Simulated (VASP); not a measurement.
# Driving VASP from ASE on HfC, part 3 of 4

Do ASE scripts that read HfC from different structure formats give one answer, and do several routes find one equilibrium volume? All runs use PBEsol. Left out of this account: 1 further run (self-consistent run: a reference on another mesh). The start is a cell from a database of measured crystal structures.

VASP 6.6.1; PBEsol; plane waves and PAW (Hf_pv, C).

So far. Step 3 (Self-consistent run (PBEsol, through ASE), try 2): The energy lies -5.43 meV an atom from the first script, since this cell and mesh sample the zone at other points.

The database entry behind the starting cell differs from later determinations by our own check (about 0.2 % long), so it need not match the best structure at ambient conditions.

### 4. Full relaxation (PBEsol, through ASE)

System of this step: HfC. The structure is cubic, space group Fm-3m (No. 225). The conventional cell has a = 4.650 Å, b = 4.650 Å, c = 4.650 Å, α = 90.00°, β = 90.00°, γ = 90.00°. Nearest to Hf lie 6 C at 2.33 Å. C has 6 Hf at 2.33 Å nearest. Farther neighbours are not listed.

The start need not lie at this functional's minimum. ISIF = 3 frees volume, shape and positions, and EDIFFG sets the threshold on forces and stress at which the search stops.

run.py reads:

```python
import numpy as np
from ase.calculators.vasp import Vasp
from ase import Atoms

atoms = Atoms(['Hf', 'C'],
              cell=[[0.0, 2.325, 2.325], [2.325, 0.0, 2.325], [2.325, 2.325, 0.0]],
              scaled_positions=[[0.5, 0.5, 0.5], [0.0, 0.0, 0.0]],
              pbc=True)

calc = Vasp(
    xc='pbesol',
    pp='PBE',
    prec='Accurate',
    encut=520,
    ediff=1e-06,
    nelm=100,
    ismear=-1,
    sigma=0.05,
    lreal=False,
    algo='Normal',
    nbands=13,
    lasph=True,
    lorbit=11,
    lwave=False,
    lcharg=False,
    kpar=2,
    ibrion=2,
    nsw=60,
    isif=3,
    ediffg=-0.01,
    pp_version='64',
    setups={'Hf': '_pv', 'C': ''},
    kpts=(14, 14, 14),
    gamma=True,
    txt='vasp.out',
)
atoms.calc = calc

print("energy (eV):", round(atoms.get_potential_energy(), 6))
print("Fermi level (eV):", round(calc.get_fermi_level(), 4))
print("forces (eV/A):")
print(np.round(atoms.get_forces(), 4))
print("stress (GPa, Voigt, tension positive):", np.round(atoms.get_stress() * 160.21766, 3))
print("cell (A, degrees):", np.round(atoms.cell.cellpar(), 4))
print("volume (A^3):", round(atoms.get_volume(), 4))
print("positions:")
print(np.round(atoms.get_scaled_positions(), 5))
```

Potentials, in the order of the species: Hf_pv and C (PBE family, release 64).

The run is started by

```console
export ASE_VASP_COMMAND="mpirun -np 2 vasp_std"
python run.py
```

The log of the run:

```text
energy (eV): -22.195634
Fermi level (eV): 6.002
forces (eV/A):
[[ 0. -0. -0.]
 [-0.  0.  0.]]
stress (GPa, Voigt, tension positive): [-0.086 -0.086 -0.086 -0.     0.    -0.   ]
cell (A, degrees): [ 3.2558  3.2558  3.2558 60.     60.     60.    ]
volume (A^3): 24.4039
positions:
[[0.5 0.5 0.5]
 [0.  0.  0. ]]
```

The job ended after 41 s (2 MPI ranks of AMD EPYC 7R43, shared host; peak memory 0.28 GiB; 78 s of CPU time).

The INCAR that ASE wrote:

```
ENCUT = 520.000000
SIGMA = 0.050000
EDIFF = 1.00e-06
EDIFFG = -1.00e-02
ALGO = Normal
GGA = PS
PREC = Accurate
IBRION = 2
ISIF = 3
ISMEAR = -1
KPAR = 2
LORBIT = 11
NBANDS = 13
NELM = 100
NSW = 60
LASPH = .TRUE.
LCHARG = .FALSE.
LWAVE = .FALSE.
LREAL = .FALSE.
```

ASE turned this into the KPOINTS:

```
KPOINTS created by Atomic Simulation Environment
0
Gamma
14 14 14
0 0 0
```

vasp.out:

```text
[banner, memory and clock lines left out]
running    2 mpi-ranks, on    1 nodes
 distrk:  each k-point on    1 cores,    2 groups
 distr:  one band on    1 cores,    1 groups

 POSCAR found type information on POSCAR HfC
 POSCAR found :  2 types and       2 ions
 [... a notice as in an earlier step ...]

 LDA part: xc-table for (Slater+PW92), standard interpolation
 POSCAR, INCAR and KPOINTS ok, starting setup
 FFT: planning ... GRIDC
 FFT: planning ... GRID_SOFT
 FFT: planning ... GRID
 WAVECAR not read
 entering main loop
       N       E                     dE             d eps       ncg     rms          rms(c)
[... 12 cycles as in an earlier step ...]
   1 F= -.22180647E+02 E0= -.22179312E+02  d E =-.221806E+02
 curvature:   0.00 expect dE= 0.000E+00 dE for cont linesearch  0.000E+00
 trial: gam= 0.00000 g(F)=  0.600E-60 g(S)=  0.880E-01 ort = 0.000E+00 (trialstep = 0.100E+01)
 search vector abs. value=  0.880E-01
 bond charge predicted
       N       E                     dE             d eps       ncg     rms          rms(c)
DAV:   1    -0.224073285585E+02   -0.22668E+00   -0.71841E+00  2704   0.231E+01    0.872E+00
DAV:   2    -0.222165758899E+02    0.19075E+00   -0.23375E-01  2989   0.451E+00    0.478E+00
DAV:   3    -0.221436866748E+02    0.72889E-01   -0.19959E-01  3014   0.372E+00    0.295E+00
DAV:   4    -0.221443286581E+02   -0.64198E-03   -0.31261E-03  3194   0.508E-01    0.368E+00
DAV:   5    -0.221433769528E+02    0.95171E-03   -0.15281E-03  3602   0.266E-01    0.104E-01
DAV:   6    -0.221433725924E+02    0.43604E-05   -0.47861E-05  2957   0.593E-02    0.903E-02
DAV:   7    -0.221433727190E+02   -0.12664E-06   -0.10310E-06  2511   0.948E-03
   2 F= -.22143373E+02 E0= -.22142194E+02  d E =0.372743E-01
[...]
3 F= -.22196904E+02 E0= -.22195635E+02  d E =-.162567E-01
 curvature:  -0.17 expect dE=-0.967E-05 dE for cont linesearch -0.967E-05
 ZBRENT: interpolating
 opt :   0.3687  next Energy=   -22.196913 (dE=-0.163E-01)
 bond charge predicted
       N       E                     dE             d eps       ncg     rms          rms(c)
DAV:   1    -0.221969228781E+02   -0.18824E-04   -0.45218E-04  2704   0.182E-01    0.643E-02
DAV:   2    -0.221969071600E+02    0.15718E-04   -0.17575E-05  3044   0.389E-02    0.330E-02
DAV:   3    -0.221969015159E+02    0.56441E-05   -0.14493E-05  2994   0.306E-02    0.235E-02
DAV:   4    -0.221969015663E+02   -0.50343E-07   -0.17979E-07  1427   0.391E-03
   4 F= -.22196902E+02 E0= -.22195634E+02  d E =-.162546E-01
 curvature:  -0.16 expect dE=-0.205E-05 dE for cont linesearch -0.205E-05
 trial: gam= 0.00000 g(F)=  0.599E-60 g(S)=  0.125E-04 ort =-0.105E-02 (trialstep = 0.874E+00)
 search vector abs. value=  0.125E-04
 reached required accuracy - stopping structural energy minimisation
```

OUTCAR, selected parts (step 4):

```text
The static configuration has the point symmetry O_h .

 Found    104 irreducible k-points:

   NELECT =      14.0000    total number of electrons

 E-fermi :   6.0020

 k-point     1 :       0.0000    0.0000    0.0000
  band No.  band energies     occupation
      1     -23.3216      2.00000
      2     -23.3216      2.00000
      3     -23.3216      2.00000
      4      -6.4043      2.00000
      5       7.0773      0.00000
      6       7.0773      0.00000
      7       7.0774      0.00000
      8       7.3871      0.00000
      9       7.3871      0.00000
    ...

 k-point     2 :       0.0714    0.0000    0.0000
  band No.  band energies     occupation
      1     -23.3625      2.00000
      2     -23.3255      2.00000
      3     -23.3255      2.00000
      4      -6.2685      2.00000
      5       6.1381      0.12336
      6       6.4184      0.00048
      7       6.4184      0.00048
      8       7.6669      0.00000
      9       7.6669      0.00000
    ...

  Total        0.0131402      0.0131402      0.0131402      0.0000000      0.0000000     -0.0000000
  in kB        0.8626903      0.8626903      0.8626903      0.0000000      0.0000000     -0.0000000
  external PRESSURE =       0.8626903 kB  Pullay stress =       0.0000000 kB

  energy-cutoff  :      520.00
  volume of cell :       24.40
      direct lattice vectors                 reciprocal lattice vectors
     0.000000000  2.302200123  2.302200123    -0.217183552  0.217183552  0.217183552
     2.302200123  0.000000000  2.302200123     0.217183552 -0.217183552  0.217183552
     2.302200123  2.302200123  0.000000000     0.217183552  0.217183552 -0.217183552

 POSITION                                       TOTAL-FORCE (eV/Angst)
 -----------------------------------------------------------------------------------
      2.30220      2.30220      2.30220         0.000000     -0.000000     -0.000000
      4.60440      2.30220      2.30220        -0.000000      0.000000      0.000000
 -----------------------------------------------------------------------------------
    total drift:                                0.000000     -0.000000      0.000000

  FREE ENERGIE OF THE ION-ELECTRON SYSTEM (eV)
  ---------------------------------------------------
  free  energy   TOTEN  =       -22.1969015663 eV

  energy  without entropy=      -22.1943663955  energy(sigma->0) =      -22.19563398

 reached required accuracy - stopping structural energy minimisation

 total charge
# of ion       s       p       d       tot
------------------------------------------
    1        0.319   6.660   1.729   8.709
    2        0.871   1.516   0.000   2.387
--------------------------------------------------
tot          1.191   8.176   1.729  11.096

[... 7 parts as in an earlier step ...]

[... 5 further parts left out ...]
```

CONTCAR:

```
Hf C
   1.00000000000000
     0.0000000000000000    2.3022001230900644    2.3022001230900644
     2.3022001230900644    0.0000000000000000    2.3022001230900644
     2.3022001230900644    2.3022001230900644    0.0000000000000000
  Hf              C
     1     1
Direct
     0.5000000000000000    0.5000000000000000    0.5000000000000000
     0.0000000000000000    1.0000000000000000    1.0000000000000000
```

The run keeps the 48 symmetry operations of its start, so it cannot find a distortion of lower symmetry.

The steps of the relaxation:

```tsv
step	energy less that of the first step (eV)	largest force (eV/Å)	pressure (GPa)	volume (Å³)
1	0.0000	0.0000	-7.03	25.14
2	0.0373	0.0000	14.68	23.18
3	-0.0163	0.0000	-0.18	24.42
4	-0.0163	0.0000	0.09	24.40
```

```tsv
conventional cell, symmetrised	before	after	change
a (Å)	4.650	4.604	-1.0 %
b (Å)	4.650	4.604	-1.0 %
c (Å)	4.650	4.604	-1.0 %
volume (Å³/atom)	12.57	12.20	-2.9 %
```

The relaxed structure:

```xyz
2
Lattice="0.0000 2.3022 2.3022 2.3022 0.0000 2.3022 2.3022 2.3022 0.0000" Properties=species:S:1:pos:R:3 pbc="T T T"
Hf    2.3022    2.3022    2.3022
C     0.0000    0.0000    0.0000
```

Numbers from this step:

| Quantity | Value |
| --- | --- |
| electrons | 14 |
| bands | 13 |
| irreducible k-points | 104 |
| free energy (TOTEN) | -22.20 eV |
| energy at zero smearing | -22.20 eV |
| Fermi energy | 6.002 eV |
| pressure | 0.08627 GPa |
| SCF cycles over all ionic steps | 30 |

It ends with forces that vanish by symmetry and a pressure of 0.09 GPa.

### 5. Energy against volume, from ASE (PBEsol)

An ASE loop scales the volume and fits the energies, which gives the bulk modulus from energies alone.

run.py reads:

```python
import numpy as np
from ase.calculators.vasp import Vasp
from ase.io import read
from ase.eos import EquationOfState
from ase.units import GPa

atoms = read('HfC.cif')

calc = Vasp(
    xc='pbesol',
    pp='PBE',
    prec='Accurate',
    encut=520,
    ediff=1e-06,
    nelm=100,
    ismear=-1,
    sigma=0.05,
    lreal=False,
    algo='Normal',
    nbands=13,
    lasph=True,
    lorbit=11,
    lwave=False,
    lcharg=False,
    kpar=2,
    isif=2,
    pp_version='64',
    setups={'Hf': '_pv', 'C': ''},
    kpts=(14, 14, 14),
    gamma=True,
    txt='vasp.out',
)
atoms.calc = calc

cell, volumes, energies = atoms.get_cell(), [], []
for x in [0.94, 0.96, 0.98, 1.0, 1.02, 1.04, 1.06]:
    atoms.set_cell(cell * x ** (1 / 3), scale_atoms=True)
    volumes.append(atoms.get_volume())
    energies.append(atoms.get_potential_energy())
    print(f"{x:.2f}  V = {volumes[-1]:.4f} A^3  E = {energies[-1]:.6f} eV")
v0, e0, b0 = EquationOfState(volumes, energies, eos="birchmurnaghan").fit()
print(f"V0 = {v0:.4f} A^3  E0 = {e0:.6f} eV  B0 = {b0 / GPa:.2f} GPa")
```

HfC.cif reads:

```cif
data_HfC
_cell_length_a 3.28804653
_cell_length_b 3.28804653
_cell_length_c 3.28804653
_cell_angle_alpha 60.00000000
_cell_angle_beta 60.00000000
_cell_angle_gamma 60.00000000
_space_group_name_H-M_alt 'P1'
_space_group_name_Hall 'P 1'
_space_group_IT_number 1
loop_
_space_group_symop_operation_xyz
'x,y,z'
loop_
_atom_site_label
_atom_site_type_symbol
_atom_site_symmetry_multiplicity
_atom_site_Wyckoff_symbol
_atom_site_fract_x
_atom_site_fract_y
_atom_site_fract_z
_atom_site_occupancy
Hf1 Hf 1 a 0.5000000000 0.5000000000 0.5000000000 1
C1 C 1 a 0.0000000000 0.0000000000 0.0000000000 1
```

The log of the run:

```text
0.94  V = 23.6280 A^3  E = -22.174067 eV
0.96  V = 24.1307 A^3  E = -22.192704 eV
0.98  V = 24.6334 A^3  E = -22.193875 eV
1.00  V = 25.1362 A^3  E = -22.179312 eV
1.02  V = 25.6389 A^3  E = -22.150539 eV
1.04  V = 26.1416 A^3  E = -22.108974 eV
1.06  V = 26.6443 A^3  E = -22.055867 eV
V0 = 24.4156 A^3  E0 = -22.195399 eV  B0 = 254.65 GPa
```

Wall time 2.9 min (2 MPI ranks); peak memory 0.3 GiB.

ASE turned this into the INCAR:

```
ENCUT = 520.000000
SIGMA = 0.050000
EDIFF = 1.00e-06
ALGO = Normal
GGA = PS
PREC = Accurate
ISIF = 2
ISMEAR = -1
KPAR = 2
LORBIT = 11
NBANDS = 13
NELM = 100
LASPH = .TRUE.
LCHARG = .FALSE.
LWAVE = .FALSE.
LREAL = .FALSE.
```

The KPOINTS that ASE wrote:

```
KPOINTS created by Atomic Simulation Environment
0
Gamma
14 14 14
0 0 0
```

vasp.out (the last of its runs):

```text
[banner, memory and clock lines left out]
running    2 mpi-ranks, on    1 nodes
 distrk:  each k-point on    1 cores,    2 groups
 distr:  one band on    1 cores,    1 groups

 POSCAR found type information on POSCAR HfC
 POSCAR found :  2 types and       2 ions
 [... a notice as in an earlier step ...]

 LDA part: xc-table for (Slater+PW92), standard interpolation
 POSCAR, INCAR and KPOINTS ok, starting setup
 FFT: planning ... GRIDC
 FFT: planning ... GRID_SOFT
 FFT: planning ... GRID
 WAVECAR not read
 WARNING: random wavefunctions but no delay for mixing, default for NELMDL
 entering main loop
       N       E                     dE             d eps       ncg     rms          rms(c)
DAV:   1     0.201524266741E+02    0.20152E+02   -0.78319E+03  2712   0.105E+03
DAV:   2    -0.233506609546E+02   -0.43503E+02   -0.41060E+02  3450   0.203E+02
DAV:   3    -0.250166551085E+02   -0.16660E+01   -0.16563E+01  3384   0.283E+01
DAV:   4    -0.250274743594E+02   -0.10819E-01   -0.10818E-01  2967   0.270E+00
DAV:   5    -0.250275592162E+02   -0.84857E-04   -0.84854E-04  3400   0.220E-01    0.523E+01
DAV:   6    -0.221695224266E+02    0.28580E+01   -0.12886E+01  3094   0.185E+01    0.381E+01
DAV:   7    -0.220813838629E+02    0.88139E-01   -0.59305E-01  3094   0.543E+00    0.235E+01
DAV:   8    -0.220670105486E+02    0.14373E-01   -0.10987E-01  3219   0.251E+00    0.614E+00
DAV:   9    -0.220578587958E+02    0.91518E-02   -0.39266E-02  3129   0.110E+00    0.195E+00
DAV:  10    -0.220573549378E+02    0.50386E-03   -0.24910E-03  3224   0.350E-01    0.789E-02
DAV:  11    -0.220573441047E+02    0.10833E-04   -0.11868E-04  3079   0.950E-02    0.987E-03
DAV:  12    -0.220573433294E+02    0.77538E-06   -0.63261E-06  3374   0.193E-02
   1 F= -.22057343E+02 E0= -.22055867E+02  d E =-.295185E-02
```

OUTCAR, selected parts (step 5):

```text
   ENCUT  =  520.0 eV  38.22 Ry    6.18 a.u.   6.23  6.23  6.23*2*pi/ulx,y,z

   NELECT =      14.0000    total number of electrons

 E-fermi :   5.3305

 k-point     1 :       0.0000    0.0000    0.0000
  band No.  band energies     occupation
      1     -24.4139      2.00000
      2     -24.4139      2.00000
      3     -24.4139      2.00000
      4      -6.6255      2.00000
      5       6.3633      0.00000
      6       6.3633      0.00000
      7       6.3633      0.00000
      8       6.6916      0.00000
      9       6.6916      0.00000
    ...

  Total       -3.1072935     -3.1072935     -3.1072935     -0.0000000     -0.0000000     -0.0000000
  in kB     -186.8478613   -186.8478613   -186.8478613     -0.0000000     -0.0000000     -0.0000000
  external PRESSURE =    -186.8478613 kB  Pullay stress =       0.0000000 kB

 POSITION                                       TOTAL-FORCE (eV/Angst)
 -----------------------------------------------------------------------------------
      3.35253      1.93559      1.36867         0.000000     -0.000000      0.000000
      0.00000      0.00000      0.00000        -0.000000      0.000000      0.000000
 -----------------------------------------------------------------------------------
    total drift:                                0.000000      0.000000      0.000000

  FREE ENERGIE OF THE ION-ELECTRON SYSTEM (eV)
  ---------------------------------------------------
  free  energy   TOTEN  =       -22.0573433294 eV

  energy  without entropy=      -22.0543914747  energy(sigma->0) =      -22.05586740

[... 2 parts as in an earlier step ...]

[... 14 further parts left out ...]
```

This step gave:

```yaml
bulk_modulus: 254.7 GPa
equilibrium_volume_of_the_fit: 12.21 Å³/atom
```

The fitted volume lies +0.05 % from the relaxed one.

### 6. Relaxation driven by ASE (PBEsol)

Here ASE drives the relaxation and calls VASP for forces and stress at each step.

run.py reads:

```python
import numpy as np
from ase.calculators.vasp import Vasp
from ase import Atoms
from ase.optimize import BFGS
from ase.filters import FrechetCellFilter

atoms = Atoms(['Hf', 'C'],
              cell=[[0.0, 2.325, 2.325], [2.325, 0.0, 2.325], [2.325, 2.325, 0.0]],
              scaled_positions=[[0.5, 0.5, 0.5], [0.0, 0.0, 0.0]],
              pbc=True)

calc = Vasp(
    xc='pbesol',
    pp='PBE',
    prec='Accurate',
    encut=520,
    ediff=1e-06,
    nelm=100,
    ismear=-1,
    sigma=0.05,
    lreal=False,
    algo='Normal',
    nbands=13,
    lasph=True,
    lorbit=11,
    lwave=False,
    lcharg=False,
    kpar=2,
    isif=2,
    pp_version='64',
    setups={'Hf': '_pv', 'C': ''},
    kpts=(14, 14, 14),
    gamma=True,
    txt='vasp.out',
)
atoms.calc = calc

BFGS(FrechetCellFilter(atoms)).run(fmax=0.02, steps=30)
print("cell (A, degrees):", np.round(atoms.cell.cellpar(), 4))
print("volume (A^3):", round(atoms.get_volume(), 4))
print("energy (eV):", round(atoms.get_potential_energy(), 6))
print("Fermi level (eV):", round(calc.get_fermi_level(), 4))
print("forces (eV/A):")
print(np.round(atoms.get_forces(), 4))
print("stress (GPa, Voigt, tension positive):", np.round(atoms.get_stress() * 160.21766, 3))
```

The log of the run:

```text
Step     Time          Energy          fmax
BFGS:    0 --:--:--      -22.180647        0.551359
BFGS:    1 --:--:--      -22.190991        0.332724
BFGS:    2 --:--:--      -22.196661        0.010388
cell (A, degrees): [ 3.2556  3.2556  3.2556 60.     60.     60.    ]
volume (A^3): 24.3983
energy (eV): -22.195393
Fermi level (eV): 6.0042
forces (eV/A):
[[-0. -0.  0.]
 [ 0.  0. -0.]]
stress (GPa, Voigt, tension positive): [-0.136 -0.136 -0.136 -0.     0.    -0.   ]
```

Wall time 72 s (2 MPI ranks); peak memory 0.26 GiB; 2.3 min of CPU time.

The INCAR that ASE wrote:

```
ENCUT = 520.000000
SIGMA = 0.050000
EDIFF = 1.00e-06
ALGO = Normal
GGA = PS
PREC = Accurate
ISIF = 2
ISMEAR = -1
KPAR = 2
LORBIT = 11
NBANDS = 13
NELM = 100
LASPH = .TRUE.
LCHARG = .FALSE.
LWAVE = .FALSE.
LREAL = .FALSE.
```

The KPOINTS that ASE wrote:

```
KPOINTS created by Atomic Simulation Environment
0
Gamma
14 14 14
0 0 0
```

vasp.out (the last of its runs):

```text
[... set-up lines as in an earlier step ...]
 entering main loop
       N       E                     dE             d eps       ncg     rms          rms(c)
DAV:   1     0.199898298197E+02    0.19990E+02   -0.77964E+03  2720   0.106E+03
DAV:   2    -0.235501459066E+02   -0.43540E+02   -0.40960E+02  3454   0.206E+02
DAV:   3    -0.250659386843E+02   -0.15158E+01   -0.15089E+01  3369   0.277E+01
DAV:   4    -0.250739888037E+02   -0.80501E-02   -0.80477E-02  3037   0.244E+00
DAV:   5    -0.250740438029E+02   -0.54999E-04   -0.54998E-04  3370   0.182E-01    0.611E+01
DAV:   6    -0.222609990267E+02    0.28130E+01   -0.12025E+01  3094   0.185E+01    0.430E+01
DAV:   7    -0.222126918569E+02    0.48307E-01   -0.56114E-01  3074   0.526E+00    0.238E+01
DAV:   8    -0.222022342025E+02    0.10458E-01   -0.55553E-02  3239   0.185E+00    0.483E+00
DAV:   9    -0.221971254894E+02    0.51087E-02   -0.24670E-02  3169   0.842E-01    0.186E+00
DAV:  10    -0.221966646495E+02    0.46084E-03   -0.18477E-03  3221   0.313E-01    0.792E-02
DAV:  11    -0.221966613349E+02    0.33146E-05   -0.83559E-05  3084   0.837E-02    0.117E-02
DAV:  12    -0.221966606098E+02    0.72508E-06   -0.33933E-06  3319   0.151E-02
   1 F= -.22196661E+02 E0= -.22195393E+02  d E =-.253437E-02
```

OUTCAR, selected parts (step 6):

```text
   ENCUT  =  520.0 eV  38.22 Ry    6.18 a.u.   6.05  6.05  6.05*2*pi/ulx,y,z

   NELECT =      14.0000    total number of electrons

 E-fermi :   6.0042

 k-point     1 :       0.0000    0.0000    0.0000
  band No.  band energies     occupation
      1     -23.3187      2.00000
      2     -23.3187      2.00000
      3     -23.3187      2.00000
      4      -6.4033      2.00000
      5       7.0798      0.00000
      6       7.0798      0.00000
      7       7.0798      0.00000
      8       7.3889      0.00000
      9       7.3889      0.00000
    ...

  Total        0.0207750      0.0207750      0.0207750      0.0000000      0.0000000     -0.0000000
  in kB        1.3642453      1.3642453      1.3642453      0.0000000      0.0000000     -0.0000000
  external PRESSURE =       1.3642453 kB  Pullay stress =       0.0000000 kB

 POSITION                                       TOTAL-FORCE (eV/Angst)
 -----------------------------------------------------------------------------------
      2.30202      2.30202      2.30202        -0.000000     -0.000000      0.000000
      0.00000      0.00000      0.00000         0.000000      0.000000     -0.000000
 -----------------------------------------------------------------------------------
    total drift:                                0.000000     -0.000000      0.000000

  FREE ENERGIE OF THE ION-ELECTRON SYSTEM (eV)
  ---------------------------------------------------
  free  energy   TOTEN  =       -22.1966606098 eV

  energy  without entropy=      -22.1941262438  energy(sigma->0) =      -22.19539343

[... 4 parts as in an earlier step ...]

[... 12 further parts left out ...]
```

This step gave:

- optimizer steps: 2
- volume after bfgs: 12.20 Å³/atom

### 7. The runs together

| run | atoms | mesh | energy (eV/atom) | pressure (GPa) |
| --- | --- | --- | --- | --- |
| ASE, structure read from an extended xyz file | 2 | 14×14×14 | -11.08966 | -7.029 |
| ASE, structure read from a CIF with its space group | 8 | 6×6×6 | -11.09509 | -7.058 |

[end of part 3 of 4]

[Lines on the potential files, build, host, timing and source positions are cut from VASP's logs without a mark.]

[Logs are printed without paths, hosts, clocks, repeated set-up lines and the standing remarks that a program may print on its own settings, such as how far it seeks lower states.]

[Hosts, paths, dates, database ids (printed as entryN), source tags and the programs' standing remarks are cut or masked in the printed files.]

[A measured line is paired with the nearest computed mode of its activity, which favours agreement.]

[In band tables of VASP the shares of atoms and orbitals are scaled to a sum of 1 inside the atoms' spheres.]
